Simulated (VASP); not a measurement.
Wanted: the native input for a VASP 6.6.1 run.

- Task: single point
- Functional: PBE
- Potentials or basis: VASP PAW PBE potentials, release 64 (H, Li_sv, O, Ni)
- Cutoff: 520 eV
- k mesh: 5 × 4 × 4, shifted
- Occupations: gaussian, width 0.1402 eV
- Spin: no spin polarisation
- Dipole correction: no
- Further INCAR settings: ALGO = Fast; EDIFF = 1e-06; NBANDS = 45

The structure of Li2NiH2O8 lies in POSCAR:

```
Li2NiH2O8
1.0
    4.6542960000     -0.0501640000     -0.0362940000
   -2.3350490000      5.0242640000      0.2561790000
    0.0806820000      2.4142680000      5.2050270000
H Li O Ni
2 2 8 1
Direct
    0.2889600000      0.5469020000      0.6427540000
    0.7245720000      0.4486320000      0.3535380000
    0.9991870000      0.0571820000      0.2563900000
    0.9877230000      0.9282520000      0.7119600000
    0.9679240000      0.2568370000      0.9261520000
    0.0395100000      0.7761180000      0.0526060000
    0.5050020000      0.7536150000      0.7955010000
    0.4553350000      0.2228150000      0.2124020000
    0.5405890000      0.7061040000      0.3426410000
    0.4757700000      0.2764390000      0.6941710000
    0.0470250000      0.7112760000      0.5472810000
    0.9534830000      0.2585780000      0.4707450000
    0.4833160000      0.9931530000      0.9715270000
```

The cell was built by a generator and needn't be a form met in nature.

The input as run:

INCAR

```
PREC = Accurate
ENCUT = 520
EDIFF = 1E-6
ISMEAR = 0
SIGMA = 0.1402
LREAL = False
LASPH = True
NELM = 100
ALGO = Fast
ISIF = 2
LWAVE = False
LCHARG = False
GGA = PE
NBANDS = 45
```

KPOINTS

```
Automatic mesh
0
Gamma
  5 4 4
  0.5 0 0
```

Potentials or basis: VASP PAW PBE potentials, release 64 (H, Li_sv, O, Ni).

Command:

```bash
$ cat potpaw_PBE.64/H/POTCAR potpaw_PBE.64/Li_sv/POTCAR potpaw_PBE.64/O/POTCAR potpaw_PBE.64/Ni/POTCAR > POTCAR
$ mpirun -np 1 vasp_std > vasp.out
```

Results of the run:

The largest force is 2.071 eV/Å. The band gap on the k mesh is none (metal or under the smearing width).

Caveat: the run has no spin polarisation; semilocal functionals often make such compounds metallic where correlation or magnetic order opens a gap, which also shifts bond lengths; forces of over 1 eV/Å show positions far from the minimum, so gaps and moduli don't describe the material at rest.

Wall time 9.6 min on 1 thread of Intel(R) Xeon(R) Platinum 8488C (Sapphire Rapids), on a shared host, peak memory 0.37 GiB.
